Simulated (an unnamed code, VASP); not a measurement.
# TlGe: VASP beside the unnamed code

Aim: how closely do two programs agree when they are given the same cell, functional and k mesh? The cell is invented: As first built, before any earlier steps moved the atoms: it takes the TlC structure with some of its atoms replaced by other elements, volume scaled by an estimate. It may not be a known or stable phase. The cell comes out of the VASP series on this material, whose earlier steps may have relaxed, scaled or displaced it; both programs get it as it stands.

Method: plane waves, with VASP 6.6.1 beside it; band structure at r2SCAN, in the unnamed code.

## Step 1: Starting point

Symmetry: Pm-3m, No. 221, cubic system. The conventional cell has a = 3.641 Å, b = 3.641 Å, c = 3.641 Å, α = 90.00°, β = 90.00°, γ = 90.00°. Nearest to Tl lie 8 Ge at 3.15 Å. Ge has 8 Tl at 3.15 Å nearest. As first built, before any earlier steps moved the atoms: sites of the TlC structure (space group 221) filled with other elements, volume scaled by an estimate. Farther neighbours are not listed.

Structure file:

```
Tl Ge
1.0
     3.64133    0.00000    0.00000
     0.00000    3.64133    0.00000
     0.00000    0.00000    3.64133
Tl Ge
1 1
Direct
  0.00000 0.00000 0.00000
  0.50000 0.50000 0.50000
```

## Step 2: VASP: band structure, r2SCAN

Levels along a path test the potential and the projectors away from the mesh points.

Lines of VASP's logs that name or quote its potential files are left out.

File INCAR:

```
SYSTEM = TlGe
PREC = Accurate
ENCUT = 410
EDIFF = 1E-06
NELM = 100
ISMEAR = 0
SIGMA = 0.05
LREAL = .FALSE.
ALGO = Normal
METAGGA = R2SCAN
LASPH = .TRUE.
NBANDS = 25
LORBIT = 11
LWAVE = .FALSE.
LCHARG = .FALSE.
```

File POSCAR:

```
TlGe
1.0
    3.6413324841      0.0000000000      0.0000000000
    0.0000000000      3.6413324841      0.0000000000
    0.0000000000      0.0000000000      3.6413324841
Tl Ge
1 1
Direct
    0.0000000000      0.0000000000      0.0000000000
    0.5000000000      0.5000000000      0.5000000000
```

File KPOINTS:

```
Automatic mesh
0
Gamma
6 6 6
0 0 0
```

File KPOINTS_OPT:

```
Line mode
16
Line-mode
Reciprocal
  0.00000000   0.00000000   0.00000000 GAMMA
  0.00000000   0.50000000   0.00000000 X

  0.00000000   0.50000000   0.00000000 X
  0.50000000   0.50000000   0.00000000 M

  0.50000000   0.50000000   0.00000000 M
  0.00000000   0.00000000   0.00000000 GAMMA

  0.00000000   0.00000000   0.00000000 GAMMA
  0.50000000   0.50000000   0.50000000 R

  0.50000000   0.50000000   0.50000000 R
  0.00000000   0.50000000   0.00000000 X

  0.50000000   0.50000000   0.00000000 M
  0.50000000   0.50000000   0.50000000 R
```

Potentials, in the order of the species: Tl_d and Ge_d (PBE family, release 64).

Run with:

```sh
$ mpirun -np 1 vasp_std
```

Numbers of over 12 decimals in the logs are rounded to 6 here.

The log of the run:

```text
[banner, memory and clock lines left out]
running    1 mpi-ranks, on    1 nodes
 distrk:  each k-point on    1 cores,    1 groups
 distr:  one band on    1 cores,    1 groups

 POSCAR found type information on POSCAR TlGe
 POSCAR found :  2 types and       2 ions
|                                                                             |
|               ----> ADVICE to this user running VASP <----                  |
|                                                                             |
|     You enforced a specific xc type in the INCAR file but a different       |
|     [... a line on the potential file left out ...]
|     I HOPE YOU KNOW WHAT YOU ARE DOING!                                     |
|                                                                             |

 LDA part: xc-table for (None), standard interpolation
 POSCAR, INCAR and KPOINTS ok, starting setup
 FFT: planning ... GRIDC
 FFT: planning ... GRID_SOFT
 FFT: planning ... GRID
 WAVECAR not read
 entering main loop
       N       E                     dE             d eps       ncg     rms          rms(c)
DAV:   1     0.101415052063E+03    0.10142E+03   -0.11567E+04  1235   0.200E+03
DAV:   2    -0.523979199888E+02   -0.15381E+03   -0.14628E+03  1064   0.465E+02
DAV:   3    -0.707972429842E+02   -0.18399E+02   -0.18237E+02  1119   0.918E+01
DAV:   4    -0.712802712031E+02   -0.48303E+00   -0.48276E+00  1204   0.148E+01
DAV:   5    -0.712889310239E+02   -0.86598E-02   -0.86594E-02  1217   0.223E+00    0.367E+00
DAV:   6    -0.660902457827E+02    0.51987E+01   -0.13310E+00  1109   0.103E+01    0.380E+00
DAV:   7    -0.660845719598E+02    0.56738E-02   -0.25705E-02  1298   0.136E+00    0.258E+00
DAV:   8    -0.660859746948E+02   -0.14027E-02   -0.21367E-02  1279   0.131E+00    0.317E-01
DAV:   9    -0.660853535776E+02    0.62112E-03   -0.13515E-03  1291   0.383E-01    0.756E-02
DAV:  10    -0.660853676799E+02   -0.14102E-04   -0.78995E-04  1346   0.304E-01    0.505E-02
DAV:  11    -0.660853463905E+02    0.21289E-04   -0.79850E-05  1323   0.932E-02    0.964E-03
DAV:  12    -0.660853481000E+02   -0.17095E-05   -0.73830E-06  1173   0.189E-02    0.232E-03
DAV:  13    -0.660853479858E+02    0.11412E-06   -0.63316E-07   707   0.955E-03
   1 F= -.66085348E+02 E0= -.66084120E+02  d E =-.245554E-02
 Start KPOINTS_OPT (optional k-point list driver)
k-point batch [1-20\96]
       N       E                     dE             ncg
DAV:   1    -0.126866202799E+04   -0.85670E+04     1226
DAV:   2    -0.430180914824E+04   -0.30331E+04     1009
DAV:   3    -0.467208899201E+04   -0.37028E+03     1208
DAV:   4    -0.468194098516E+04   -0.98520E+01     1146
DAV:   5    -0.468212151900E+04   -0.18053E+00     1276
DAV:   6    -0.468212758432E+04   -0.60653E-02     1178
DAV:   7    -0.468212787143E+04   -0.28711E-03     1300
DAV:   8    -0.468212788167E+04   -0.10243E-04     1143
DAV:   9    -0.468212788215E+04   -0.47822E-06      818
[...]
k-point batch [81-96\96]
       N       E                     dE             ncg
DAV:   1     0.160136759036E+04   -0.16109E+05      989
DAV:   2    -0.844155281161E+03   -0.24455E+04      817
DAV:   3    -0.112831745924E+04   -0.28416E+03     1004
DAV:   4    -0.113552573787E+04   -0.72083E+01     1056
DAV:   5    -0.113566099038E+04   -0.13525E+00      998
DAV:   6    -0.113566603372E+04   -0.50433E-02     1031
DAV:   7    -0.113566628652E+04   -0.25279E-03     1071
DAV:   8    -0.113566629689E+04   -0.10377E-04      965
DAV:   9    -0.113566629738E+04   -0.48870E-06      719
```

From OUTCAR (step 2):

```text
ion  position               nearest neighbor table
   1  0.000  0.000  0.000-   2 3.15   2 3.15   2 3.15   2 3.15   2 3.15   2 3.15   2 3.15   2 3.15

  LATTYP: Found a simple cubic cell.
 ALAT       =     3.6413324841

 Subroutine GETGRP returns: Found 48 space group operations
 (whereof 48 operations were pure point group operations)

The static configuration has the point symmetry O_h .

 Found     20 irreducible k-points:

   k-points           NKPTS =     20   k-points in BZ     NKDIM =     20   number of bands    NBANDS=     25

   dimension x,y,z NGX =    24 NGY =   24 NGZ =   24
   dimension x,y,z NGXF=    48 NGYF=   48 NGZF=   48

   ENCUT  =  410.0 eV  30.13 Ry    5.49 a.u.   6.01  6.01  6.01*2*pi/ulx,y,z

   NELECT =      27.0000    total number of electrons

 k-points in reciprocal lattice and weights: Automatic mesh
   0.00000000  0.00000000  0.00000000       0.005
   0.16666667  0.00000000  0.00000000       0.028
   0.33333333  0.00000000  0.00000000       0.028
   0.50000000  0.00000000  0.00000000       0.014
   0.16666667  0.16666667  0.00000000       0.056
   0.33333333  0.16666667  0.00000000       0.111
   0.50000000  0.16666667  0.00000000       0.056
   0.33333333  0.33333333  0.00000000       0.056
   0.50000000  0.33333333  0.00000000       0.056
[...]
0.50000000  0.50000000  0.33333333       0.028
   0.50000000  0.50000000  0.50000000       0.005

 average (electrostatic) potential at core
       1 -89.2043       2 -78.0506

 E-fermi :   6.4153

 k-point     1 :       0.0000    0.0000    0.0000
  band No.  band energies     occupation
    ...
      8      -5.5010      2.00000
      9      -5.4192      2.00000
     10      -5.4192      2.00000
     11      -5.4192      2.00000
     12       4.0042      2.00000
     13       6.5799      0.00000
     14       6.5799      0.00000
     15       6.5799      0.00000
     16      12.4582      0.00000
     17      12.4582      0.00000
    ...

 k-point     2 :       0.1667    0.0000    0.0000
  band No.  band energies     occupation
    ...
      8      -5.4584      2.00000
      9      -5.4584      2.00000
     10      -5.4164      2.00000
     11      -5.1578      2.00000
     12       2.5186      2.00000
     13       6.9701      0.00000
     14       6.9701      0.00000
     15       7.0731      0.00000
     16      12.6101      0.00000
     17      13.8531      0.00000
    ...

 k-point     3 :       0.3333    0.0000    0.0000
  band No.  band energies     occupation
    ...
      8      -5.5350      2.00000
      9      -5.5350      2.00000
     10      -5.4108      2.00000
     11      -4.1492      2.00000
     12       0.0871      2.00000
     13       8.0312      0.00000
     14       8.0312      0.00000
     15       8.0474      0.00000
     16      11.8907      0.00000
     17      13.0048      0.00000
    ...

  Total        0.3001509      0.3001509      0.3001509     -0.0000000      0.0000000     -0.0000000
  in kB        9.9602254      9.9602254      9.9602254     -0.0000000      0.0000000     -0.0000000
  external PRESSURE =       9.9602254 kB  Pullay stress =       0.0000000 kB

  energy-cutoff  :      410.00
  volume of cell :       48.28
      direct lattice vectors                 reciprocal lattice vectors
     3.641332484  0.000000000  0.000000000     0.274624744  0.000000000  0.000000000
     0.000000000  3.641332484  0.000000000     0.000000000  0.274624744  0.000000000
     0.000000000  0.000000000  3.641332484     0.000000000  0.000000000  0.274624744

 POSITION                                       TOTAL-FORCE (eV/Angst)
 -----------------------------------------------------------------------------------
      0.00000      0.00000      0.00000         0.000000      0.000000      0.000000
      1.82067      1.82067      1.82067         0.000000      0.000000      0.000000
 -----------------------------------------------------------------------------------
    total drift:                                0.000000      0.000000     -0.000000

  FREE ENERGIE OF THE ION-ELECTRON SYSTEM (eV)
  ---------------------------------------------------
  free  energy   TOTEN  =       -66.0853479858 eV

  energy  without entropy=      -66.0828924487  energy(sigma->0) =      -66.08412022

 total charge
# of ion       s       p       d       tot
------------------------------------------
    1        1.151   0.425   9.646  11.222
    2        1.277   0.880   9.981  12.138
--------------------------------------------------
tot          2.428   1.305  19.627  23.360

[... 3 further parts left out ...]
```

The k-mesh is coarse for a metal.

The run ends at a pressure of 1.00 GPa.

## Step 3: unnamed code: band structure, r2SCAN

The unnamed code runs on its PAW soft_1 files.

The same cell, functional, mesh and smearing now go to the unnamed code, which takes its cutoff from its data sets.

File input.yaml:

```yaml
crystal:
  lattice:
    - [3.6413324841, 0.0, 0.0]
    - [0.0, 3.6413324841, 0.0]
    - [0.0, 0.0, 3.6413324841]
  atoms:
    - { symbol: Tl, position: [0.0, 0.0, 0.0] }
    - { symbol: Ge, position: [0.5, 0.5, 0.5] }
hamiltonian:
  xc: r2scan
  pseudopotentials: { kind: paw, paw: { folder: soft_1 } }
kpoints:
  mp_grid: { grid: [6, 6, 6] }
  band_path:
    path:
      - [0.0, 0.0, 0.0]
      - [0.0, 0.1, 0.0]
      - [0.0, 0.2, 0.0]
      - [0.0, 0.3, 0.0]
      - [0.0, 0.43333, 0.0]
      - [0.0, 0.5, 0.0]
      - [0.1, 0.5, 0.0]
      - [0.2, 0.5, 0.0]
      - [0.33333, 0.5, 0.0]
      - [0.43333, 0.5, 0.0]
      - [0.5, 0.5, 0.0]
      - [0.36667, 0.36667, 0.0]
      - [0.26667, 0.26667, 0.0]
      - [0.16667, 0.16667, 0.0]
      - [0.06667, 0.06667, 0.0]
      - [0.03333, 0.03333, 0.03333]
      - [0.13333, 0.13333, 0.13333]
      - [0.23333, 0.23333, 0.23333]
      - [0.33333, 0.33333, 0.33333]
      - [0.46667, 0.46667, 0.46667]
      - [0.46667, 0.5, 0.46667]
      - [0.36667, 0.5, 0.36667]
      - [0.23333, 0.5, 0.23333]
      - [0.13333, 0.5, 0.13333]
      - [0.03333, 0.5, 0.03333]
      - [0.5, 0.5, 0.03333]
      - [0.5, 0.5, 0.16667]
      - [0.5, 0.5, 0.26667]
      - [0.5, 0.5, 0.36667]
      - [0.5, 0.5, 0.5]
    npoints: 1
scf:
  occupations: { method: gaussian, width: 0.05 }
  n_extra_bands: 7
output:
  forces: true
  stress: true
  eigenvalues: true
```

Run with:

```sh
$ dft run input.yaml --threads 2 --pin off --max-ram 4608MiB --backend cpu --events-out ev --progress --plain --runs-dir out
```

The log of the run:

```text
scf.n_extra_bands = 7 over 14 filled bands (N_el = 27.0): the run solves 21 bands
Engine: dft, aarch64-unknown-linux-gnu
Pseudopotentials: kind: paw
Pseudopotential: Tl, paw, valence charge 13, recommended cutoff 500 eV (meta_gga), soft_1/Tl.paw
Pseudopotential: Ge, paw, valence charge 14, recommended cutoff 500 eV (meta_gga), soft_1/Ge.paw
Functional definition: r2SCAN
  parameter k0 = 0.174
  parameter k1 = 0.065
  parameter a1 = 4.9479
  exchange = r2scan_x(k0 = k0, k1 = k1, a1 = a1)
  correlation = r2scan_c
Crystal: 2 atoms, lattice volume = 48.282 Å³
Basis set: ecut = 500 eV, 1237 PW (Γ), exchange–correlation on 108×108×108 points (64 copies of the dense FFT grid, shifted against one another)
Bands: 21, of which v1, the nominal top of the filled ones, is band 14 counted from 1 (13 counted from 0)
Symmetry: 48 space group operations
Space group: Pm-3m (ITA 221), of the structure as read, at distance tolerance 3.6e-5 Å
k-points: 20 of 216
Non-local potential: Tl, projectors of the file, l = 0: 2, l = 1: 2, l = 2: 2, l = 3: 1
Non-local potential: Ge, projectors of the file, l = 0: 2, l = 1: 2, l = 2: 3, l = 3: 1
PAW form: soft (Blöchl's): semilocal exchange-correlation on the pseudo side does not see the compensation charge
PAW frozen core: Tl, regenerated for the run's functional (the file was generated under x = pbe(κ = 0.804, μ = 0.219515), c = pbe(β = 0.066725))
PAW frozen core: Ge, regenerated for the run's functional (the file was generated under x = pbe(κ = 0.804, μ = 0.219515), c = pbe(β = 0.066725))
PAW one-centre angular grid: Tl, 590 points (default); XC on 160 Gauss nodes
PAW one-centre angular grid: Ge, 590 points (default); XC on 160 Gauss nodes
Initial density: superposition of atomic densities (chi_scale 0.1, normalization cell, long waves kept (reshape's long-wave potential 0.00 eV rms))
Initial wavefunctions: pseudopotential atomic-orbital guess
Functional: x = r2scan, c = r2scan; τ floored in thin density (d = 2e-4 eV/Å³)
iter 1 solved again at ethr=8.41e-4 eV; its pass at ethr=3.10e-3 eV (dr2=2.27e-1 eV) is discarded
SCF iter   1: F=—  HF=-15762.456677 eV  |F-HF|=—  |Δ(HF+E_count)|=         —  Δρ=1.91e-2  dr2=2.28e-1  dr2_τ=2.54e-3  ethr=8.41e-4  ⟨swp⟩=1.4  Hψ=2760  notcnv=0
preconditioner: auto → Kerker (q_TF=auto, 2.476 Å⁻¹)  [metal: Δε(μ)=0.017 eV  Ē_g=22.113 eV  σ=0.050 eV  W_gap=0.19  n_scr=18 (ndim 8)  ℏωp=27.8 eV  f_vac=0.000  D(μ)=3.80/eV (n_scr^D=32)]
SCF iter   2: F=—  HF=-15762.406079 eV  |F-HF|=—  |Δ(HF+E_count)|=   5.06e-2  Δρ=1.06e-2  dr2=7.26e-2  dr2_τ=4.19e-4  ethr=8.41e-4  ⟨swp⟩=2.0  Hψ=562  notcnv=0
preconditioner: auto → Resta (q_TF=auto, 2.476 Å⁻¹)  ε∞=2.6  [insulator: Δε(μ)=0.080 eV  Ē_g=22.255 eV  σ=0.050 eV  W_gap=0.70  n_scr=18 (ndim 8)  ℏωp=27.8 eV  f_vac=0.000  D(μ)=2.41/eV (n_scr^D=26)  ε∞_Penn≈2.6]
SCF iter   3: F=—  HF=-15762.386151 eV  |F-HF|=—  |Δ(HF+E_count)|=   1.99e-2  Δρ=2.55e-3  dr2=5.45e-3  dr2_τ=3.84e-5  ethr=2.69e-4  ⟨swp⟩=2.6  Hψ=873  notcnv=0  defer=1
SCF iter   4: F=—  HF=-15762.383999 eV  |F-HF|=—  |Δ(HF+E_count)|=   2.15e-3  Δρ=1.25e-3  dr2=5.83e-4  dr2_τ=9.32e-6  ethr=2.02e-5  ⟨swp⟩=2.0  Hψ=888  notcnv=0  defer=8
SCF iter   5: F=—  HF=-15762.384388 eV  |F-HF|=—  |Δ(HF+E_count)|=   3.90e-4  Δρ=1.77e-4  dr2=2.22e-5  dr2_τ=1.62e-6  ethr=2.16e-6  ⟨swp⟩=2.0  Hψ=746  notcnv=0  defer=11
SCF iter   6: F=—  HF=-15762.384377 eV  |F-HF|=—  |Δ(HF+E_count)|=   1.16e-5  Δρ=5.78e-5  dr2=1.87e-6  dr2_τ=1.05e-8  ethr=8.23e-8  ⟨swp⟩=2.0  Hψ=673  notcnv=0  defer=11
SCF iter   7: F=—  HF=-15762.384377 eV  |F-HF|=—  |Δ(HF+E_count)|=   7.82e-7  Δρ=1.93e-5  dr2=2.10e-7  dr2_τ=7.85e-9  ethr=6.91e-9  ⟨swp⟩=2.0  Hψ=651  notcnv=0  defer=11
SCF iter   8: F=-15762.384377 eV  HF=-15762.384377 eV  |F-HF|=8.06e-9  |Δ(HF+E_count)|=   3.71e-9  Δρ=4.14e-6  dr2=8.03e-9  dr2_τ=6.71e-11  ethr=3.70e-10  ⟨swp⟩=6.3  Hψ=1874  notcnv=0
SCF 1 converged in 8 iterations: F = -15762.384377 eV  dr2 = 8.03e-9
  greatest PAW one-centre occupation: 0.998 electrons in one spin orbital (limit 2), on the Ge atom at site 1 (counted from 0), in its partial waves of l = 2
NSCF: frozen V_eff on 30 k-points
SCF converged after 8 iterations
Free energy (F): -15762.384377 eV
Harris-Foulkes:  -15762.384377 eV  (|F-HF|=8.06e-9)
Internal energy: -15762.381935 eV  (E = F + TS)
E sigma→0 (E₀):  -15762.383156 eV
Entropy (-TS):   -0.002442 eV (-1.221 meV/atom)
Fermi energy:    10.483067 eV
--- Per-component energies (eV) ---
  E_band       = -126.616495
  E_kinetic    = 357.735609
  E_local      = -2819.056898  (includes V_loc(G=0)·N_el)
  E_nonlocal   = 529.074975
  E_hartree    = 1267.215966
  E_xc         = -239.528529
  E_vxc        = -202.568248  (∫ρ·V_xc dr)
  E_paw        = -12232.942024  (= ΣΔE_a)
  E_vpaw       = -539.490740  (= ΣTr[D̂ρ^β])
  E_aug_tail   = -0.000021  (compensation charges beyond the density's cutoff)
  E_vtau       = 13.253486  (kinetic-family band-sum trace: ∫τ·v_τ [+ j·A + Jᵃ·Aᵃ] dr)
  E_ewald      = -2624.834807
  E_core_change = -0.046207  (= ΣΔE_core)
  E_smearing   = -0.002442  (= −TS)
  E_closure    = 0.000000  (closes the sum)
  Σ components = -15762.384377   (vs F -15762.384377, Δ=0.00e0)
--- Forces (eV/Å), atoms counted from 1 ---
  atom   1  Tl    -0.00000000    -0.00000000     0.00000000
  atom   2  Ge     0.00000000     0.00000000    -0.00000000
  max |Σ_I F_I| component: 1.58e-30 eV/Å
--- Stress (GPa, compression-positive) ---
        1.260420      -0.000000       0.000000
       -0.000000       1.260420       0.000000
        0.000000       0.000000       1.260420
  P = ⅓ Tr σ = 1.2604 GPa (12.604 kbar)
--- Band table (eV; the first three rows and the last of 20) ---
  k-point 0: bands = [... 10 lower, -1.3902, 8.0809, 10.6451, 10.6451, 10.6451, 16.5053, 16.5053, 20.9095, ... 3 higher]
  k-point 1: bands = [... 10 lower, -1.0898, 6.5910, 11.0351, 11.0351, 11.1415, 16.6555, 17.9040, 19.5091, ... 3 higher]
  k-point 2: bands = [... 10 lower, -0.0815, 4.1568, 12.0955, 12.0955, 12.1177, 15.9621, 17.0450, 17.0910, ... 3 higher]
  k-point 19: bands = [... 10 lower, 3.6353, 6.8358, 9.6401, 9.6401, 9.6401, 10.6480, 10.6480, 10.6480, ... 3 higher]
```

Elapsed: 5.3 s, on 2 threads of Arm Neoverse N1, shared host; peak memory 0.38 GiB; 9.9 s of CPU time.

In the SCF lines HF is the Harris–Foulkes energy and dr2 the Hartree energy of the density residual, in eV; the loop may stop once dr2 is under the threshold and the program's other checks hold. Hψ counts applications of the Hamiltonian.

## Step 4: Differences

Known differences besides the PAW data sets themselves: VASP keeps PBE cores, the unnamed code makes them for the functional; the cutoff is 500 eV in the unnamed code and 410 eV in VASP. Total energies have different zeros and are not compared.

The two programs side by side:

| quantity | unnamed code | VASP | difference |
| --- | --- | --- | --- |
| pressure (GPa) | 1.26 | 1.00 | +0.26 |

Levels from 3 eV below to 2 eV above the Fermi level differ by 4 meV r.m.s. and 9 meV at most; each VASP level is matched to the nearest of the unnamed code, which flatters the figure a little.

## Step 5: Outcome

| Item | Value |
| --- | --- |
| r.m.s. difference of levels near the Fermi level (band structure, r2SCAN) | 4.0 meV |

In words: The r.m.s. difference of levels near the Fermi level is 4.0 meV (band structure, r2SCAN), within the 80 meV picked in this series as the mark of a large difference. Differences of this kind measure data sets and numerical settings, not the functional's error against experiment.

[Lines on the potential files, build, host, timing and source positions are cut from VASP's logs without a mark.]

[Logs are printed without paths, hosts, clocks, repeated set-up lines and the standing remarks that a program may print on its own settings, such as how far it seeks lower states.]

[Hosts, paths, dates, database ids (printed as entryN), source tags and the programs' standing remarks are cut or masked in the printed files.]
